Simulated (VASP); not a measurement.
# AgPbS3 (Pm-3m) in VASP: further runs, part 2 of 2

VASP 6.6.1. Earlier steps stand in the parts before.

## (3) Single point, PBE

File INCAR:

```
SYSTEM = AgPbS3
ALGO     = Normal         ! electronic algorithm
EDIFF    = 1E-7           ! SCF threshold, eV
ENCUT    = 520            ! plane-wave cutoff, eV
GGA      = PE             ! functional
ISIF     = 2              ! what is computed and relaxed
ISMEAR   = 0              ! smearing method
LASPH    = .TRUE.         ! aspherical terms in the spheres
LCHARG   = .TRUE.         ! write CHGCAR
LELF     = .TRUE.         ! ELF
LREAL    = .FALSE.        ! projectors in reciprocal space
LVHAR    = .TRUE.       
LWAVE    = .FALSE.        ! write WAVECAR
NBANDS   = 30             ! bands
NELM     = 100            ! most SCF steps
PREC     = Accurate       ! precision mode
SIGMA    = 0.08           ! smearing width, eV
```

File KPOINTS:

```
k-points
0
G
  6 6 6
  0 0 0
```

File POSCAR:

```
AgPbS3
1.0
    0.0000000000     -4.8620146000      0.0000000000
    0.0000000000      0.0000000000      4.8620146000
   -4.8620146000      0.0000000000      0.0000000000
Pb Ag S
1 1 3
Direct
    0.0000000000      0.0000000000      0.0000000000
    0.5000000000      0.5000000000      0.5000000000
    0.5000000000      0.5000000000      0.0000000000
    0.5000000000      0.0000000000      0.5000000000
    0.0000000000      0.5000000000      0.5000000000
```

Potentials or basis: VASP PAW PBE potentials, release 64 (Pb_d, Ag, S).

On the command line:

```console
$ cat potpaw_PBE.64/Pb_d/POTCAR potpaw_PBE.64/Ag/POTCAR potpaw_PBE.64/S/POTCAR > POTCAR
$ mpirun -np 1 vasp_std > vasp.out
```

OUTCAR:

```text
SYSTEM = AgPbS3
   EDIFF = 1E-7
   ENCUT = 520
   GGA = PE
   ISIF = 2
   ISMEAR = 0
   LASPH = .TRUE.
   LREAL = .FALSE.
   NELM = 100
   PREC = Accurate

 ion  position               nearest neighbor table
   1  0.000  0.000  0.000-   3 3.44   4 3.44   5 3.44   4 3.44   5 3.44   3 3.44   5 3.44   5 3.44
                             3 3.44   4 3.44   4 3.44   3 3.44
   2  0.500  0.500  0.500-   3 2.43   4 2.43   5 2.43   3 2.43   4 2.43   5 2.43
   3  0.500  0.500  0.000-   2 2.43   2 2.43   1 3.44   1 3.44   1 3.44   1 3.44
   4  0.500  0.000  0.500-   2 2.43   2 2.43   1 3.44   1 3.44   1 3.44   1 3.44
   5  0.000  0.500  0.500-   2 2.43   2 2.43   1 3.44   1 3.44   1 3.44   1 3.44

  LATTYP: Found a simple cubic cell.
 ALAT       =     4.8620146000

  Lattice vectors:

 A1 = (   0.0000000000,  -4.8620146000,   0.0000000000)
 A2 = (   0.0000000000,   0.0000000000,   4.8620146000)
 A3 = (  -4.8620146000,   0.0000000000,   0.0000000000)

Analysis of symmetry for initial positions (statically):
=====================================================================
 Subroutine PRICEL returns:
 Original cell was already a primitive cell.

 Routine SETGRP: Setting up the symmetry group for a
 simple cubic supercell.

 Subroutine GETGRP returns: Found 48 space group operations
 (whereof 48 operations were pure point group operations)
 out of a pool of 48 trial point group operations.

The static configuration has the point symmetry O_h .

Analysis of symmetry for dynamics (positions and initial velocities):
=====================================================================
 Subroutine PRICEL returns:
 Original cell was already a primitive cell.

 Routine SETGRP: Setting up the symmetry group for a
 simple cubic supercell.

 Subroutine GETGRP returns: Found 48 space group operations
 (whereof 48 operations were pure point group operations)
 out of a pool of 48 trial point group operations.

[... 120 lines left out ...]
     AMIX     =   0.40;   BMIX     =  1.00
     AMIX_MAG =   1.60;   BMIX_MAG =  1.00
  volume/ion in A,a.u.               =      22.99       155.12
  Fermi-wavevector in a.u.,A,eV,Ry     =   1.179636  2.229189 18.933069  1.391541
  Thomas-Fermi vector in A             =   2.315943
   LORBIT       =      0    0 simple, 1 ext, 2 COOP (PROOUT), +10 PAW based schemes
   GGA     = PE    functional components
   LHFCALC =     F    Hartree Fock is set to
   AEXX    =    0.0000 exact exchange contribution
   IVDW    =     0    specifies the selected vdW correction
   LEPSILON=     F    determine dielectric tensor
   LRPA    =     F    only Hartree local field effects (RPA)
 non-spin polarized calculation
 Gauss-broadening in eV      SIGMA  =   0.08
  energy-cutoff  :      520.00
  volume of cell :      114.93
 maximum number of plane-waves:      3136
   NGX = 19   NGY = 19   NGZ = 19

 number of electron      42.9999990 magnetization

 Free energy of the ion-electron system (eV)
  ---------------------------------------------------
  ext. energy  EPLUGINS =         0.00000000
  ---------------------------------------------------
  free energy    TOTEN  =       -17.15189796 eV

  energy without entropy =      -17.13163253  energy(sigma->0) =      -17.14176524

 E-fermi :   4.6995     XC(G=0):  -9.8906

 val. band max:        4.6955153160   @ k =   0.3333   0.3333   0.1667
 cond. band min:       4.7261096906   @ k =   0.5000   0.3333   0.3333
 fundamental gap:      0.0305943747
 Fermi energy:         4.6995296873

 k-point     1 :       0.0000    0.0000    0.0000
  band No.  band energies     occupation
      1     -12.1193      2.00000
      2     -12.1193      2.00000
      3     -12.1067      2.00000
      4     -12.1067      2.00000
      5     -12.1067      2.00000
      6      -8.4226      2.00000
[... 649 lines left out ...]
     29      11.1163      0.00000
     30      14.0160      0.00000

------------------------ aborting loop because EDIFF is reached ----------------------------------------

  FORCE on cell =-STRESS in cart. coord.  units (eV):
  Direction    XX          YY          ZZ          XY          YZ          ZX
  --------------------------------------------------------------------------------------
  -------------------------------------------------------------------------------------
  Total        0.4224831      0.4224831      0.4224831     -0.0000000     -0.0000000     -0.0000000
  in kB        5.8894009      5.8894009      5.8894009     -0.0000000     -0.0000000     -0.0000000
  external PRESSURE =       5.8894009 kB  Pullay stress =       0.0000000 kB

 VOLUME and BASIS-vectors are now :
 -----------------------------------------------------------------------------
  energy-cutoff  :      520.00
  volume of cell :      114.93
      direct lattice vectors                 reciprocal lattice vectors
     0.000000000 -4.862014600  0.000000000     0.000000000 -0.205676059  0.000000000
     0.000000000  0.000000000  4.862014600     0.000000000  0.000000000  0.205676059
    -4.862014600  0.000000000  0.000000000    -0.205676059  0.000000000  0.000000000

 POSITION                                       TOTAL-FORCE (eV/Angst)
 -----------------------------------------------------------------------------------
      0.00000      0.00000      0.00000         0.000000      0.000000      0.000000
     -2.43101     -2.43101      2.43101         0.000000      0.000000      0.000000
      0.00000     -2.43101      2.43101         0.000000      0.000000      0.000000
     -2.43101     -2.43101      0.00000         0.000000      0.000000      0.000000
     -2.43101      0.00000      2.43101         0.000000      0.000000      0.000000
 -----------------------------------------------------------------------------------
    total drift:                               -0.000000     -0.000000      0.000000

  FREE ENERGIE OF THE ION-ELECTRON SYSTEM (eV)
  ---------------------------------------------------
  free  energy   TOTEN  =       -17.1518979564 eV

  energy  without entropy=      -17.1316325299  energy(sigma->0) =      -17.14176524
```

stdout:

```text
POSCAR found type information on POSCAR PbAgS
 POSCAR found :  3 types and       5 ions
 scaLAPACK will be used
 LDA part: xc-table for (Slater+PW92), standard interpolation
 POSCAR, INCAR and KPOINTS ok, starting setup
 FFT: planning ... GRIDC
 FFT: planning ... GRID_SOFT
 FFT: planning ... GRID
 WAVECAR not read
 entering main loop
```

Wall time 65 s (1 thread of Intel Xeon Platinum 8175M at 2.50GHz (Skylake/Cascade Lake), shared host); peak memory 0.24 GiB.

Results:

- Free energy: -17.1519 eV
- Pressure: 0.6 GPa
- Band gap on the k mesh: none (metal or under the smearing width)

## (4) Relaxation of cell and atoms, PBE

This run uses another cell than the first one, of 27.92 Å³/atom, 1.215 times its volume.

File INCAR:

```
ALGO = Normal
EDIFF = 1E-6
EDIFFG = -0.01
ENCUT = 600
GGA = PE
IBRION = 2
ISIF = 3
ISMEAR = -1
LASPH = True
LCHARG = False
LREAL = False
LWAVE = False
NELM = 100
NSW = 100
PREC = Accurate
SIGMA = 0.02
```

File KPOINTS:

```
k-points
0
Gamma
  4 4 4
```

Edit POSCAR of step 3 so:

```diff
@@ -2,5 +2,5 @@
 1.0
-    0.0000000000     -4.8620146000      0.0000000000
-    0.0000000000      0.0000000000      4.8620146000
-   -4.8620146000      0.0000000000      0.0000000000
+    5.1876000000      0.0000000000      0.0000000000
+    0.0000000000      5.1876000000      0.0000000000
+    0.0000000000      0.0000000000      5.1876000000
 Pb Ag S
```

On the command line:

```console
$ cat potpaw_PBE.64/Pb_d/POTCAR potpaw_PBE.64/Ag/POTCAR potpaw_PBE.64/S/POTCAR > POTCAR
$ mpirun -np 1 vasp_std > vasp.out
```

Run time: 1.8 min. Hardware: 1 thread of Intel Xeon Platinum 8175M at 2.50GHz (Skylake/Cascade Lake), shared host; peak memory 0.29 GiB.

The run converged. Its results:

```yaml
Free_energy: -17.3101 eV
Relaxed_volume: 22.95 Å³/atom
Relaxed_cell: a = 4.860 Å, b = 4.860 Å, c = 4.860 Å, α = 90.00°, β = 90.00°, γ = 90.00°
Space_group_after_relaxing_to_0.05_Å: Pm-3m (No. 221)
Energy_gained_by_relaxing: 144.1 meV/atom
Ionic_steps: 3
Pressure_after_relaxing: 0.0 GPa
Band_gap_on_the_k_mesh: none (metal or under the smearing width)
```

The path:
| step | energy change (eV) | largest force (eV/Å) | pressure (GPa) | volume (Å³) |
| --- | --- | --- | --- | --- |
| 1 | 0.0000 | 0.0000 | -7.67 | 139.60 |
| 2 | -0.7199 | 0.0000 | 0.26 | 114.31 |
| 3 | -0.7203 | 0.0000 | 0.00 | 114.77 |

Final structure:
```
Pb Ag S
1.0
     4.85966    0.00000    0.00000
     0.00000    4.85966    0.00000
     0.00000    0.00000    4.85966
Pb Ag S
1 1 3
Direct
  0.00000 0.00000 0.00000
  0.50000 0.50000 0.50000
  0.50000 0.50000 0.00000
  0.50000 0.00000 0.50000
  0.00000 0.50000 0.50000
```

Levels at points of the mesh, in eV from the Fermi level:
```
           k point  band 18  band 19  band 20  band 21  band 22  band 23  band 24  band 25
(0.00, 0.00, 0.00)    -0.80    -0.80    -0.80    -0.64    -0.64    -0.64     3.36     4.33
(0.50, 0.00, 0.00)    -1.24    -1.23    -1.00    -0.91    -0.45    -0.45     1.54     3.25
(0.50, 0.50, 0.00)    -2.22    -1.16    -0.78    -0.78     0.46     1.79     2.29     3.48
(0.50, 0.50, 0.50)    -2.60     0.46     0.46     0.46     2.33     2.33     4.62     4.62
```

Caveat: the volume moved by over 15 % at a fixed basis, so the end points are rough.

## (5) Summary

| task | cell | k mesh | cutoff (eV) | smearing | gap on the mesh (eV) | pressure (GPa) |
| --- | --- | --- | --- | --- | --- | --- |
| single point | Pm-3m, 22.99 Å³/atom | 4 × 4 × 4 | 520 | fermi-dirac 0.02 eV | none | -0.1 |
| single point | Pm-3m, 22.99 Å³/atom | 6 × 6 × 6 | 520 | gaussian 0.08 eV | none | 0.6 |
| relaxation of cell and atoms | relaxed | 4 × 4 × 4 | 600 | fermi-dirac 0.02 eV | none | 0.0 |

Alike in all rows: level PBE; potentials or basis VASP PAW PBE potentials, release 64 (Pb_d, Ag, S); no spin polarisation.

Caveats: the volume moved by over 15 % at a fixed basis, so the end points are rough (some runs).

Total energies depend on the potentials used, so only differences within one code and one set of settings carry meaning.
